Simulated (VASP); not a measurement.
All values below come from PBE GGA, VASP's PBE PAW potentials (set 64) (plane waves; VASP).

The input files of a VASP run:

INCAR:
```
SYSTEM = Ti
PREC = Accurate
ENCUT = 480
EDIFF = 1E-7
NELM = 100
ALGO = Normal
LREAL = .FALSE.
LASPH = .TRUE.
ISMEAR = 1
SIGMA = 0.1
GGA = PE
LMAXMIX = 4
LWAVE = .FALSE.
LCHARG = .FALSE.
ISIF = 2
IBRION = 2
NSW = 30
EDIFFG = -0.01
```

### KPOINTS
```
Regular mesh
0
gamma
14 14 8
0 0 0
```

### POSCAR
```
Ti
1.0
  1.4642234499  -2.5487900138   0.0000000000
  1.4642234499   2.5487900138   0.0000000000
  0.0000000000   0.0000000000   4.6422583539
Ti
2
Direct
  0.3333330000   0.6666670000   0.2500000000
  0.6666670000   0.3333330000   0.7500000000
```

POTCAR, in this order: Ti_sv (PBE.64 set). Program: vasp_std.

The resulting files:

**OSZICAR**
```
       N       E                     dE             d eps       ncg     rms          rms(c)
DAV:   1     0.242667935490E+03    0.24267E+03   -0.13160E+04  9120   0.178E+03
DAV:   2     0.106945306888E+02   -0.23197E+03   -0.23068E+03  9384   0.483E+02
DAV:   3    -0.165749122608E+02   -0.27269E+02   -0.27074E+02 17992   0.134E+02
DAV:   4    -0.176839196955E+02   -0.11090E+01   -0.11088E+01  9384   0.286E+01
DAV:   5    -0.177459256036E+02   -0.62006E-01   -0.62004E-01 15152   0.462E+00    0.119E+01
DAV:   6    -0.156657278673E+02    0.20802E+01   -0.78743E+00 10800   0.327E+01    0.301E+00
DAV:   7    -0.156529418925E+02    0.12786E-01   -0.80400E-01 13760   0.763E+00    0.204E+00
DAV:   8    -0.156805889318E+02   -0.27647E-01   -0.21751E-01 10776   0.620E+00    0.692E-01
DAV:   9    -0.156715928452E+02    0.89961E-02   -0.52220E-02 10920   0.264E+00    0.623E-02
DAV:  10    -0.156718608498E+02   -0.26800E-03   -0.24688E-03 14560   0.403E-01    0.838E-02
DAV:  11    -0.156718961807E+02   -0.35331E-04   -0.16314E-04 11240   0.118E-01    0.284E-02
DAV:  12    -0.156718867145E+02    0.94662E-05   -0.36917E-05 12008   0.518E-02    0.478E-03
DAV:  13    -0.156718875360E+02   -0.82146E-06   -0.75327E-07 11160   0.878E-03    0.903E-04
DAV:  14    -0.156718881012E+02   -0.56525E-06   -0.16505E-07  7720   0.319E-03    0.570E-04
DAV:  15    -0.156718881439E+02   -0.42651E-07   -0.32614E-08  5744   0.176E-03
   1 F= -.15671888E+02 E0= -.15672651E+02  d E =-.156719E+02
       N       E                     dE             d eps       ncg     rms          rms(c)
DAV:   1    -0.156718710815E+02    0.17020E-04   -0.31209E-03 10880   0.144E+00    0.116E-02
DAV:   2    -0.156719016049E+02   -0.30523E-04   -0.33063E-04  9328   0.195E-01    0.609E-03
DAV:   3    -0.156719019369E+02   -0.33195E-06   -0.66047E-06 13376   0.322E-02    0.348E-03
DAV:   4    -0.156719018224E+02    0.11449E-06   -0.36658E-07  9632   0.157E-02    0.558E-04
DAV:   5    -0.156719018368E+02   -0.14364E-07   -0.21385E-07  8200   0.634E-03
   2 F= -.15671902E+02 E0= -.15672664E+02  d E =-.136929E-04
       N       E                     dE             d eps       ncg     rms          rms(c)
DAV:   1    -0.156716513967E+02    0.25043E-03   -0.28103E-02 10872   0.431E+00    0.348E-02
DAV:   2    -0.156719261631E+02   -0.27477E-03   -0.29780E-03  9240   0.586E-01    0.183E-02
DAV:   3    -0.156719292790E+02   -0.31159E-05   -0.59981E-05 13360   0.971E-02    0.104E-02
DAV:   4    -0.156719284831E+02    0.79584E-06   -0.37532E-06 13416   0.471E-02    0.170E-03
DAV:   5    -0.156719285689E+02   -0.85804E-07   -0.15895E-06 10520   0.183E-02    0.476E-04
DAV:   6    -0.156719285684E+02    0.54024E-09   -0.85588E-08  5848   0.510E-03
   3 F= -.15671929E+02 E0= -.15672688E+02  d E =-.404245E-04
```

**OUTCAR**
```
------------------------ aborting loop because EDIFF is reached ----------------------------------------
  FORCE on cell =-STRESS in cart. coord.  units (eV):
  Direction    XX          YY          ZZ          XY          YZ          ZX
  --------------------------------------------------------------------------------------
  Total        0.0634659     -0.0791130      0.0129175      0.0000000     -0.0000000      0.0000000
  in kB        2.9346097     -3.6581175      0.5972959      0.0000000     -0.0000000      0.0000000
  external PRESSURE =      -0.0420706 kB  Pullay stress =       0.0000000 kB
  volume of cell :       34.65
      direct lattice vectors                 reciprocal lattice vectors
     1.464223450 -2.548790014  0.000000000     0.341477935 -0.196171516  0.000000000
     1.464223450  2.548790014  0.000000000     0.341477935  0.196171516  0.000000000
     0.000000000  0.000000000  4.642258354     0.000000000  0.000000000  0.215412397
 POSITION                                       TOTAL-FORCE (eV/Angst)
 -----------------------------------------------------------------------------------
      1.46422      0.84720      1.16056         0.000000     -0.004641     -0.000000
      1.46422     -0.84720      3.48169         0.000000      0.004641      0.000000
 -----------------------------------------------------------------------------------
    total drift:                                0.000000      0.000000      0.000000
  FREE ENERGIE OF THE ION-ELECTRON SYSTEM (eV)
  ---------------------------------------------------
  free  energy   TOTEN  =       -15.6719285684 eV

  energy  without entropy=      -15.6742062377  energy(sigma->0) =      -15.67268779

 reached required accuracy - stopping structural energy minimisation
```
(Selected blocks of OUTCAR.)

File CONTCAR:
```
Ti
   1.00000000000000
     1.4642234499000000   -2.5487900138000001    0.0000000000000000
     1.4642234499000000    2.5487900138000001    0.0000000000000000
     0.0000000000000000    0.0000000000000000    4.6422583539000000
  Ti
     2
Direct
     0.3338032403630535    0.6661967596369465    0.2500000000000000
     0.6661967596369465    0.3338032403630535    0.7500000000000000
```

File OUTCAR:
```
 val. band max:        8.3718186521   @ k =   0.4286   0.2857   0.3750

 cond. band min:       8.3738827345   @ k =   0.2857   0.2857   0.3750


 Fermi energy:         8.3730888605

 k-point     1 :       0.0000    0.0000    0.0000
  band No.  band energies     occupation
      1     -48.4982      2.00000
      2     -48.3594      2.00000
      3     -25.0941      2.00000
      4     -24.4436      2.00000
      5     -24.4375      2.00000
      6     -24.3785      2.00000
      7     -24.3401      2.00000
      8     -24.3362      2.00000
      9       2.1472      2.00000
     10       5.6672      2.00000
     11       9.1027     -0.00000
     12       9.1527     -0.00000
     13       9.1695     -0.00000
     14       9.2552     -0.00000
     15       9.6152     -0.00000
     16       9.6620     -0.00000

 k-point     2 :       0.0714    0.0000    0.0000
  band No.  band energies     occupation
      1     -48.4931      2.00000
      2     -48.3573      2.00000
      3     -25.0828      2.00000
      4     -24.4625      2.00000
      5     -24.4494      2.00000
      6     -24.3833      2.00000
      7     -24.3614      2.00000
      8     -24.3421      2.00000
      9       2.2914      2.00000
     10       5.7809      2.00000
     11       8.8723     -0.00000
     12       8.8812     -0.00000
     13       9.2217     -0.00000
     14       9.4653     -0.00000
     15       9.5763     -0.00000
     16       9.7200     -0.00000

 k-point     3 :       0.1429   -0.0000    0.0000
  band No.  band energies     occupation
      1     -48.4787      2.00000
      2     -48.3520      2.00000
      3     -25.0501      2.00000
      4     -24.5273      2.00000
      5     -24.4712      2.00000
      6     -24.4279      2.00000
      7     -24.3978      2.00000
      8     -24.3512      2.00000
      9       2.7105      2.00000
     10       6.0880      2.00000
     11       8.2945      1.97271
     12       8.4915     -0.07037
     13       9.3649     -0.00000
...
```

The compound is Ti in the hcp structure. This cell was strained or had an atom moved on purpose. Symmetry was kept, so distortions that lower it aren't found.
